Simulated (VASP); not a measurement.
# ZrOs (Pm-3m) in VASP: single point with PBEsol+U

Aim: the single point of ZrOs with PBEsol+U.

All numbers are computed with VASP 6.6.1; they aren't measurements. Logs are shortened: lines on timing, memory, paths and dates and some standing lists are left out, and cuts for length are marked.

## Step 1: The cell of the first run

The structure is cubic, space group Pm-3m (No. 221). Conventional cell: a = 3.263 Å, b = 3.263 Å, c = 3.263 Å, α = 90.00°, β = 90.00°, γ = 90.00°. Zr (site symmetry m-3m) has 8 Os at 2.83 Å and 6 Zr at 3.26 Å within 3.7 Å. Os (site symmetry m-3m) has 8 Zr at 2.83 Å and 6 Os at 3.26 Å within 3.7 Å.

## Step 2: Single point, PBEsol+U

INCAR

```
PREC = Accurate
ENCUT = 600
EDIFF = 1E-6
ISMEAR = 0
SIGMA = 0.025
LREAL = False
LASPH = True
NELM = 200
ALGO = Normal
ISIF = 2
LWAVE = False
LCHARG = False
LMAXMIX = 4
LDAU = True
LDAUTYPE = 2
LDAUL = -1 2
LDAUU = 0 2
LDAUJ = 0 0
LDAUPRINT = 1
GGA = PS
NBANDS = 17
GGA_COMPAT = False
```

KPOINTS

```
Automatic mesh
0
Gamma
  10 10 10
```

POSCAR

```
ZrOs
1.0
    3.2630027410      0.0000000000      0.0000000000
    0.0000000000      3.2630027410      0.0000000000
    0.0000000000      0.0000000000      3.2630027410
Zr Os
1 1
Direct
    0.0000000000      0.0000000000      0.0000000000
    0.5000000000      0.5000000000      0.5000000000
```

Potentials or basis: VASP PAW PBE potentials, release 64 (Zr_sv, Os).

On the command line:

```console
> cat potpaw_PBE.64/Zr_sv/POTCAR potpaw_PBE.64/Os/POTCAR > POTCAR
> mpirun -np 1 vasp_std > vasp.out
```

OUTCAR:

```text
PREC = Accurate
   ENCUT = 600
   EDIFF = 1E-6
   ISMEAR = 0
   LREAL = False
   LASPH = True
   NELM = 200
   ISIF = 2
   GGA = PS

 ion  position               nearest neighbor table
   1  0.000  0.000  0.000-   2 2.83   2 2.83   2 2.83   2 2.83   2 2.83   2 2.83   2 2.83   2 2.83

   2  0.500  0.500  0.500-   1 2.83   1 2.83   1 2.83   1 2.83   1 2.83   1 2.83   1 2.83   1 2.83

  LATTYP: Found a simple cubic cell.
 ALAT       =     3.2630027410

  Lattice vectors:

 A1 = (   3.2630027410,   0.0000000000,   0.0000000000)
 A2 = (   0.0000000000,   3.2630027410,   0.0000000000)
 A3 = (   0.0000000000,   0.0000000000,   3.2630027410)

Analysis of symmetry for initial positions (statically):
=====================================================================
 Subroutine PRICEL returns:
 Original cell was already a primitive cell.

 Routine SETGRP: Setting up the symmetry group for a
 simple cubic supercell.

 Subroutine GETGRP returns: Found 48 space group operations
 (whereof 48 operations were pure point group operations)
 out of a pool of 48 trial point group operations.

The static configuration has the point symmetry O_h .

Analysis of symmetry for dynamics (positions and initial velocities):
=====================================================================
 Subroutine PRICEL returns:
 Original cell was already a primitive cell.

 Routine SETGRP: Setting up the symmetry group for a
 simple cubic supercell.

 Subroutine GETGRP returns: Found 48 space group operations
 (whereof 48 operations were pure point group operations)
 out of a pool of 48 trial point group operations.

The dynamic configuration has the point symmetry O_h .

 Subroutine INISYM returns: Found 48 space group operations
 (whereof 48 operations are pure point group operations),
 and found     1 'primitive' translations

----------------------------------------------------------------------------------------

                                     Primitive cell

  volume of cell :      34.7418

  direct lattice vectors                    reciprocal lattice vectors
     3.263002741  0.000000000  0.000000000     0.306466184  0.000000000  0.000000000
     0.000000000  3.263002741  0.000000000     0.000000000  0.306466184  0.000000000
     0.000000000  0.000000000  3.263002741     0.000000000  0.000000000  0.306466184

  length of vectors
     3.263002741  3.263002741  3.263002741     0.306466184  0.306466184  0.306466184

  position of ions in fractional coordinates (direct lattice)
     0.000000000  0.000000000  0.000000000
     0.500000000  0.500000000  0.500000000

  ion indices of the primitive-cell ions
   primitive index   ion index
                 1           1
                 2           2

----------------------------------------------------------------------------------------

 KPOINTS: Automatic mesh

Automatic generation of k-mesh.
 Grid dimensions read from file:
 generate k-points for:   10   10   10

 Generating k-lattice:

  Cartesian coordinates                     Fractional coordinates (reciprocal lattice)
     0.030646618  0.000000000  0.000000000     0.100000000  0.000000000  0.000000000
     0.000000000  0.030646618  0.000000000     0.000000000  0.100000000  0.000000000
     0.000000000  0.000000000  0.030646618     0.000000000  0.000000000  0.100000000

  Length of vectors
     0.030646618  0.030646618  0.030646618

  Shift w.r.t. Gamma in fractional coordinates (k-lattice)
     0.000000000  0.000000000  0.000000000

 Subroutine IBZKPT returns following result:
 ===========================================

 Found     56 irreducible k-points:

 Following reciprocal coordinates:
            Coordinates               Weight
  0.000000  0.000000  0.000000      1.000000
  0.100000  0.000000  0.000000      6.000000
  0.200000  0.000000  0.000000      6.000000
  0.300000  0.000000  0.000000      6.000000
  0.400000  0.000000  0.000000      6.000000
  0.500000  0.000000  0.000000      3.000000
[... 16 lines left out ...]
  0.200000  0.100000  0.100000     24.000000
  0.300000  0.100000  0.100000     24.000000
 [... further k-points ...]
   k-points           NKPTS =     56   k-points in BZ     NKDIM =     56   number of bands    NBANDS=     17
   number of dos      NEDOS =    301   number of ions     NIONS =      2
   total plane-waves  NPLWV =  21952
   dimension x,y,z NGX =    28 NGY =   28 NGZ =   28
   dimension x,y,z NGXF=    56 NGYF=   56 NGZF=   56
   ions per type =               1   1
   NGX,Y,Z   is equivalent  to a cutoff of  14.27, 14.27, 14.27 a.u.
   NGXF,Y,Z  is equivalent  to a cutoff of  28.53, 28.53, 28.53 a.u.
 SYSTEM =  unknown system
   PREC   = accura    normal or accurate (medium, high low for compatibility)
   ISTART =      0    job   : 0-new  1-cont  2-samecut
   ICHARG =      2    charge: 1-file 2-atom 10-const
   ISPIN  =      1    spin polarized calculation?
   LNONCOLLINEAR =      F non collinear calculations
   LSORBIT =      F    spin-orbit coupling
   LASPH  =      T    aspherical Exc in radial PAW
   ENCUT  =  600.0 eV  44.10 Ry    6.64 a.u.   6.52  6.52  6.52*2*pi/ulx,y,z
   NELM   =    200;   NELMIN=  2; NELMDL= -5     # of ELM steps
   EDIFF  = 0.1E-05   stopping-criterion for ELM
   LREAL  =      F    real-space projection
   EDIFFG = 0.1E-04   stopping-criterion for IOM
   NSW    =      0    number of steps for IOM
   IBRION =     -1    ionic relax: 0-MD 1-quasi-New 2-CG
   NFREE  =      0    steps in history (QN), initial steepest desc. (CG)
   ISIF   =      2    stress and relaxation
   ISYM   =      2    0-nonsym 1-usesym 2-fastsym
   POTIM  = 0.5000    time-step for ionic-motion
   TEBEG  =    0.0;   TEEND  =   0.0 temperature during run
   PSTRESS=    0.0 pullay stress
   NELECT =      20.0000    total number of electrons
   NUPDOWN=      -1.0000    fix difference up-down
   EMIN   =  10.00;   EMAX   =-10.00  energy-range for DOS
   EFERMI =   0.00;   METHOD = LEGACY
   ISMEAR =     0;   SIGMA  =   0.03  broadening in eV -4-tet -1-fermi 0-gaus
   EFERMI_NEDOS =   21; number of points for ismear=-14 and -15
   IALGO  =     38    algorithm
   IMIX   =      4    mixing-type and parameters
     AMIX     =   0.40;   BMIX     =  1.00
     AMIX_MAG =   1.60;   BMIX_MAG =  1.00
  volume/ion in A,a.u.               =      17.37       117.22
  Fermi-wavevector in a.u.,A,eV,Ry     =   1.361865  2.573552 25.234403  1.854676
  Thomas-Fermi vector in A             =   2.488404
   LORBIT       =      0    0 simple, 1 ext, 2 COOP (PROOUT), +10 PAW based schemes
 LDA+U is selected, type is set to LDAUTYPE =  2
   angular momentum for each species LDAUL =    -1    2
   U (eV)           for each species LDAUU =   0.0  2.0
   J (eV)           for each species LDAUJ =   0.0  0.0
   GGA     = PS    functional components
   LHFCALC =     F    Hartree Fock is set to
   AEXX    =    0.0000 exact exchange contribution
   IVDW    =     0    specifies the selected vdW correction
   LEPSILON=     F    determine dielectric tensor
   LRPA    =     F    only Hartree local field effects (RPA)
 non-spin polarized calculation
 Gauss-broadening in eV      SIGMA  =   0.03
  energy-cutoff  :      600.00
  volume of cell :       34.74
 maximum number of plane-waves:      1189
 NGX is ok and might be reduce to    28
   NGX = 13   NGY = 13   NGZ = 13

atom =   2  type =  2  l = 2

 onsite density matrix

spin component  1

  0.7506  0.0000 -0.0000  0.0000  0.0000
  0.0000  0.7506 -0.0000 -0.0000 -0.0000
 -0.0000 -0.0000  0.4494  0.0000  0.0000
  0.0000 -0.0000  0.0000  0.7506 -0.0000
  0.0000 -0.0000  0.0000 -0.0000  0.4494

spin component  2

  0.7506  0.0000 -0.0000  0.0000  0.0000
  0.0000  0.7506 -0.0000 -0.0000 -0.0000
 -0.0000 -0.0000  0.4494  0.0000  0.0000
  0.0000 -0.0000  0.0000  0.7506 -0.0000
  0.0000 -0.0000  0.0000 -0.0000  0.4494

 occupancies and eigenvectors

  o =  0.4494  v =  0.0000  0.0000  0.9923  0.0000 -0.1242  0.0000  0.0000  0.0000  0.0000  0.0000      0.0000  0.0000  0.0000  0.0000  0.0000  0.0000  0.0000  0.0000  0.0000  0.0000
  o =  0.4494  v =  0.0000  0.0000  0.0000  0.0000  0.0000  0.0000  0.0000  0.9923  0.0000 -0.1242      0.0000  0.0000  0.0000  0.0000  0.0000  0.0000  0.0000  0.0000  0.0000  0.0000
  o =  0.4494  v =  0.0000 -0.0000  0.1242  0.0000  0.9923  0.0000  0.0000  0.0000  0.0000  0.0000      0.0000  0.0000  0.0000  0.0000  0.0000  0.0000  0.0000  0.0000  0.0000  0.0000
  o =  0.4494  v =  0.0000  0.0000  0.0000  0.0000  0.0000  0.0000 -0.0000  0.1242  0.0000  0.9923      0.0000  0.0000  0.0000  0.0000  0.0000  0.0000  0.0000  0.0000  0.0000  0.0000
  o =  0.7506  v =  0.0000  0.0000  0.0000  0.0000  0.0000  1.0000  0.0000  0.0000  0.0000  0.0000      0.0000  0.0000  0.0000  0.0000  0.0000  0.0000  0.0000  0.0000  0.0000  0.0000
  o =  0.7506  v =  1.0000  0.0000  0.0000  0.0000  0.0000  0.0000  0.0000  0.0000  0.0000  0.0000      0.0000  0.0000  0.0000  0.0000  0.0000  0.0000  0.0000  0.0000  0.0000  0.0000
  o =  0.7506  v =  0.0000  0.0000  0.0000  0.0000  0.0000  0.0000  0.6823  0.0000 -0.7311  0.0000      0.0000  0.0000  0.0000  0.0000  0.0000  0.0000  0.0000  0.0000  0.0000  0.0000
  o =  0.7506  v =  0.0000  0.6823  0.0000 -0.7311  0.0000  0.0000  0.0000  0.0000  0.0000  0.0000      0.0000  0.0000  0.0000  0.0000  0.0000  0.0000  0.0000  0.0000  0.0000  0.0000
  o =  0.7506  v =  0.0000 -0.7311  0.0000 -0.6823  0.0000  0.0000  0.0000  0.0000  0.0000  0.0000      0.0000  0.0000  0.0000  0.0000  0.0000  0.0000  0.0000  0.0000  0.0000  0.0000
  o =  0.7506  v =  0.0000  0.0000  0.0000  0.0000  0.0000  0.0000 -0.7311  0.0000 -0.6823  0.0000      0.0000  0.0000  0.0000  0.0000  0.0000  0.0000  0.0000  0.0000  0.0000  0.0000

 number of electron      20.0000000 magnetization

 Free energy of the ion-electron system (eV)
  ---------------------------------------------------
  ext. energy  EPLUGINS =         0.00000000
  ---------------------------------------------------
  free energy    TOTEN  =       -20.23794620 eV

  energy without entropy =      -20.23781138  energy(sigma->0) =      -20.23787879

 E-fermi :   9.5476     XC(G=0): -12.7607

 val. band max:        9.5357072151   @ k =   0.5000   0.5000   0.2000
 cond. band min:       9.7333034359   @ k =   0.4000   0.1000   0.1000
 fundamental gap:      0.1975962208
 Fermi energy:         9.5476302948

 k-point     1 :       0.0000    0.0000    0.0000
  band No.  band energies     occupation
      1     -39.0458      2.00000
      2     -16.9275      2.00000
      3     -16.9275      2.00000
      4     -16.9275      2.00000
      5       1.6904      2.00000
      6       4.5703      2.00000
[... 9 lines left out ...]
     16      17.7582      0.00000
     17      17.7582      0.00000

 k-point     2 :       0.1000    0.0000    0.0000
  band No.  band energies     occupation
      1     -39.0413      2.00000
      2     -16.9797      2.00000
      3     -16.9258      2.00000
      4     -16.9258      2.00000
      5       1.9095      2.00000
      6       4.6740      2.00000
[... 9 lines left out ...]
     16      17.0955      0.00000
     17      18.7917      0.00000

 k-point     3 :       0.2000    0.0000    0.0000
  band No.  band energies     occupation
      1     -39.0297      2.00000
      2     -17.1140      2.00000
      3     -16.9215      2.00000
      4     -16.9215      2.00000
      5       2.5332      2.00000
      6       4.9779      2.00000
[... 9 lines left out ...]
     16      15.7749      0.00000
     17      20.7497      0.00000

 k-point     4 :       0.3000    0.0000    0.0000
  band No.  band energies     occupation
      1     -39.0154      2.00000
      2     -17.2757      2.00000
      3     -16.9162      2.00000
      4     -16.9162      2.00000
      5       3.4595      2.00000
      6       5.4535      2.00000
[... 9 lines left out ...]
     16      14.9198      0.00000
     17      22.9739      0.00000
[... 343 lines left out ...]
      1     -39.0328      2.00000
      2     -16.9889      2.00000
      3     -16.9668      2.00000
      4     -16.9668      2.00000
      5       2.3200      2.00000
      6       4.9785      2.00000
[... 9 lines left out ...]
     16      18.6779      0.00000
     17      18.6781      0.00000

 k-point    23 :       0.2000    0.1000    0.1000
  band No.  band energies     occupation
      1     -39.0218      2.00000
      2     -17.1060      2.00000
      3     -16.9687      2.00000
      4     -16.9625      2.00000
      5       2.8872      2.00000
      6       5.2438      2.00000
[... 9 lines left out ...]
     16      17.3176      0.00000
     17      19.8717      0.00000

 k-point    24 :       0.3000    0.1000    0.1000
  band No.  band energies     occupation
      1     -39.0081      2.00000
      2     -17.2611      2.00000
      3     -16.9573      2.00000
      4     -16.9565      2.00000
      5       3.7044      2.00000
      6       5.6484      2.00000
[... 9 lines left out ...]
     16      16.0275      0.00000
     17      21.3078      0.00000

 [... further k-points ...]

------------------------ aborting loop because EDIFF is reached ----------------------------------------

  FORCE on cell =-STRESS in cart. coord.  units (eV):
  Direction    XX          YY          ZZ          XY          YZ          ZX
  --------------------------------------------------------------------------------------
  -------------------------------------------------------------------------------------
  Total       -0.9312723     -0.9312723     -0.9312723      0.0000000     -0.0000000     -0.0000000
  in kB      -42.9472077    -42.9472077    -42.9472077      0.0000000     -0.0000000     -0.0000000
  external PRESSURE =     -42.9472077 kB  Pullay stress =       0.0000000 kB

 VOLUME and BASIS-vectors are now :
 -----------------------------------------------------------------------------
  energy-cutoff  :      600.00
  volume of cell :       34.74
      direct lattice vectors                 reciprocal lattice vectors
     3.263002741  0.000000000  0.000000000     0.306466184  0.000000000  0.000000000
     0.000000000  3.263002741  0.000000000     0.000000000  0.306466184  0.000000000
     0.000000000  0.000000000  3.263002741     0.000000000  0.000000000  0.306466184

 POSITION                                       TOTAL-FORCE (eV/Angst)
 -----------------------------------------------------------------------------------
      0.00000      0.00000      0.00000         0.000000      0.000000      0.000000
      1.63150      1.63150      1.63150         0.000000      0.000000      0.000000
 -----------------------------------------------------------------------------------
    total drift:                               -0.000000      0.000000      0.000000

  FREE ENERGIE OF THE ION-ELECTRON SYSTEM (eV)
  ---------------------------------------------------
  free  energy   TOTEN  =       -20.2379462000 eV

  energy  without entropy=      -20.2378113788  energy(sigma->0) =      -20.23787879
```

Wall time 51 s (1 thread of Intel Xeon 8481C, shared host); peak memory 0.19 GiB.

Results:

* Free energy: -20.2379 eV
* Pressure: -4.3 GPa
* Band gap on the k mesh: zero (bands 10 and 11 overlap by 1.81 eV)

Levels at points of the mesh, in eV from the Fermi level:
```csv
k point,band 7,band 8,band 9,band 10,band 11,band 12,band 13,band 14
"(0.00, 0.00, 0.00)",-4.98,-1.77,-1.77,-1.77,2.31,2.31,5.23,5.23
"(0.50, 0.00, 0.00)",-3.22,-1.89,-1.89,-1.03,-0.93,1.08,1.08,1.31
"(0.50, 0.50, 0.00)",-3.46,-3.46,0.83,0.84,1.34,1.34,2.80,5.16
"(0.50, 0.50, 0.50)",-3.06,-2.03,-2.03,-2.03,0.93,0.93,4.03,5.34
```

Eigenvalues of the final occupation matrices:
| site | spin | trace | eigenvalues |
| --- | --- | --- | --- |
| site 2 d | 1 | 3.15 | 0.45 0.45 0.75 0.75 0.75 |
| site 2 d | 2 | 3.15 | 0.45 0.45 0.75 0.75 0.75 |

Caveat: the cell stands under tension; the PAW data sets were made with another functional, which shifts forces and pressure a little; spin-orbit coupling is left out, which moves the levels of the heavy elements; U without spin polarisation on a metal has little footing; the U is typed as a test and isn't derived for this compound.

The gap in the log of VASP goes by the Fermi energy; the results here count the filled bands.